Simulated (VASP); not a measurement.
Method: vdW-DF-cx, VASP's PBE PAW potentials (set 64) (plane waves; VASP 6.6.1).

Input for VASP

**POSCAR**
```
EuO
1
    0.0000000000     2.5700000000     2.5700000000
    2.5700000000     0.0000000000     2.5700000000
    2.5700000000     2.5700000000     0.0000000000
Eu O
1 1
Direct
  0.0000000000   0.0000000000   0.0000000000
  0.5000000000   0.5000000000   0.5000000000
```

**INCAR**
```
SYSTEM = EuO
PREC = Accurate
ENCUT = 520
EDIFF = 1E-6
NELM = 100
ALGO = Normal
LREAL = .FALSE.
LASPH = .TRUE.
ISMEAR = 0
SIGMA = 0.05
GGA = CX
LUSE_VDW = .TRUE.
AGGAC = 0.0
LMAXMIX = 6
LWAVE = .FALSE.
LCHARG = .FALSE.
IBRION = 2
ISIF = 3
NSW = 60
EDIFFG = -0.01
```

### KPOINTS
```
kpoints
0
gamma
  8 8 8
```

POTCAR, in this order: Eu_2 O (PBE.64 set). Program: vasp_std.

The resulting files:

File OSZICAR:
```
       N       E                     dE             d eps       ncg     rms          rms(c)
DAV:   1     0.104751821374E+03    0.10475E+03   -0.63588E+03   654   0.121E+03
DAV:   2    -0.109805483849E+01   -0.10585E+03   -0.99747E+02   973   0.344E+02
DAV:   3    -0.110799164871E+02   -0.99819E+01   -0.98658E+01   998   0.999E+01
DAV:   4    -0.112330118554E+02   -0.15310E+00   -0.15273E+00  1002   0.112E+01
DAV:   5    -0.112341637526E+02   -0.11519E-02   -0.11516E-02   959   0.833E-01    0.137E+01
DAV:   6    -0.956367120719E+01    0.16705E+01   -0.12955E+01  1000   0.277E+01    0.141E+01
DAV:   7    -0.943758988203E+01    0.12608E+00   -0.68342E-01  1009   0.739E+00    0.834E+00
DAV:   8    -0.944101217014E+01   -0.34223E-02   -0.94336E-02   978   0.407E+00    0.677E-01
DAV:   9    -0.944038809885E+01    0.62407E-03   -0.31652E-03   841   0.588E-01    0.109E-01
DAV:  10    -0.944080567684E+01   -0.41758E-03   -0.68273E-04   952   0.312E-01    0.109E-01
DAV:  11    -0.944082316735E+01   -0.17491E-04   -0.66624E-05  1013   0.102E-01    0.277E-02
DAV:  12    -0.944082919831E+01   -0.60310E-05   -0.86722E-06   716   0.259E-02    0.169E-03
DAV:  13    -0.944082926132E+01   -0.63006E-07   -0.13971E-07   620   0.492E-03
   1 F= -.94408293E+01 E0= -.94408293E+01  d E =-.944083E+01
       N       E                     dE             d eps       ncg     rms          rms(c)
DAV:   1    -0.126156725954E+02   -0.31748E+01   -0.60269E+01   844   0.863E+01    0.199E+01
DAV:   2    -0.101704062755E+02    0.24453E+01   -0.16804E+01   931   0.320E+01    0.373E+00
DAV:   3    -0.973076937907E+01    0.43964E+00   -0.14165E+00   982   0.143E+01    0.337E+00
DAV:   4    -0.958966779269E+01    0.14110E+00   -0.32772E-01   968   0.893E+00    0.193E+00
DAV:   5    -0.958745596425E+01    0.22118E-02   -0.69883E-02   977   0.246E+00    0.424E-01
DAV:   6    -0.958541057747E+01    0.20454E-02   -0.14356E-02  1001   0.131E+00    0.668E-02
DAV:   7    -0.958544243824E+01   -0.31861E-04   -0.29253E-04   745   0.185E-01    0.356E-02
DAV:   8    -0.958544544334E+01   -0.30051E-05   -0.12228E-05   955   0.402E-02    0.904E-03
DAV:   9    -0.958544499376E+01    0.44959E-06   -0.18530E-07   394   0.620E-03
   2 F= -.95854450E+01 E0= -.95854450E+01  d E =-.144616E+00
       N       E                     dE             d eps       ncg     rms          rms(c)
DAV:   1    -0.991095270216E+01   -0.32551E+00   -0.54412E+00   883   0.252E+01    0.611E+00
DAV:   2    -0.968027676430E+01    0.23068E+00   -0.14579E+00   933   0.981E+00    0.124E+00
DAV:   3    -0.964416660075E+01    0.36110E-01   -0.14301E-01   976   0.448E+00    0.131E+00
DAV:   4    -0.963147201943E+01    0.12695E-01   -0.29281E-02   956   0.243E+00    0.465E-01
DAV:   5    -0.963140947128E+01    0.62548E-04   -0.97617E-04   856   0.322E-01    0.129E-01
DAV:   6    -0.963140555775E+01    0.39135E-05   -0.65442E-05   981   0.984E-02    0.150E-02
DAV:   7    -0.963140575091E+01   -0.19315E-06   -0.59399E-06   977   0.253E-02
   3 F= -.96314058E+01 E0= -.96314058E+01  d E =-.190576E+00
```

File OUTCAR:
```
------------------------ aborting loop because EDIFF is reached ----------------------------------------
  FORCE on cell =-STRESS in cart. coord.  units (eV):
  Direction    XX          YY          ZZ          XY          YZ          ZX
  --------------------------------------------------------------------------------------
  Total        0.0010828      0.0010828      0.0010828      0.0000000     -0.0000000     -0.0000000
  in kB        0.0585256      0.0585256      0.0585256      0.0000000     -0.0000000     -0.0000000
  external PRESSURE =       0.0585256 kB  Pullay stress =       0.0000000 kB
  volume of cell :       29.64
      direct lattice vectors                 reciprocal lattice vectors
    -0.000000000  2.456340331  2.456340331    -0.203554855  0.203554855  0.203554855
     2.456340331 -0.000000000  2.456340331     0.203554855 -0.203554855  0.203554855
     2.456340331  2.456340331 -0.000000000     0.203554855  0.203554855 -0.203554855
  FREE ENERGIE OF THE ION-ELECTRON SYSTEM (eV)
  ---------------------------------------------------
  free  energy   TOTEN  =        -9.6314057509 eV

  energy  without entropy=       -9.6314057509  energy(sigma->0) =       -9.63140575

 reached required accuracy - stopping structural energy minimisation
```
(Selected blocks of OUTCAR.)

**CONTCAR**
```
EuO
   1.00000000000000
    -0.0000000000000000    2.4563403313436725    2.4563403313436725
     2.4563403313436725   -0.0000000000000000    2.4563403313436725
     2.4563403313436725    2.4563403313436725   -0.0000000000000000
  Eu              O
     1     1
Direct
     0.0000000000000000    0.0000000000000000    0.0000000000000000
     0.5000000000000000    0.5000000000000000    0.5000000000000000
```

The 4f electrons are frozen in the core of the lanthanide potential, so 4f levels, which can set the real gap, and their magnetism are missing. Energy and stress use the plane-wave basis of the starting cell.

The compound is EuO in the rock salt structure. This run relaxes it. Symmetry was kept, so distortions that lower it aren't found.
